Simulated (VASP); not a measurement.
Data:

```xyz
2
Lattice="0.0000 3.5156 3.5156 3.5156 0.0000 3.5156 3.5156 3.5156 0.0000" Properties=species:S:1:pos:R:3 pbc="T T T"
Cs     0.0000     0.0000     0.0000
Br     3.5156     3.5156     3.5156
```

Computed with LDA (Ceperley-Alder, Perdew-Zunger) with spin-orbit coupling, VASP's LDA PAW potentials (set 64) (plane waves; VASP 6.6.1). Run with 400 eV cut-off, 6×6×6 Γ-centred mesh, Gaussian smearing of 0.050 eV, potentials Cs_sv Br.

Question: The job: CsBr (space group Fm-3m), 2 atoms, LDA+SOC, static run, 400 eV, 6×6×6 Γ-centred mesh, then bands along six high-symmetry lines of 8 k-points each. Roughly how much core time does it take on a busy server core?

Answer: About 70 core-seconds (one run on a shared machine, a rough figure). That includes the band lines. The mesh had 16 irreducible k-points, and the run had 24 bands, up to 3192 plane-wave coefficients per band (both spinor components together) and 12 electronic steps.

The structure comes from a computed database's CsBr entry (Fm-3m); how it stands against other phases isn't given here. It was relaxed first, which changed the volume by -11 %.
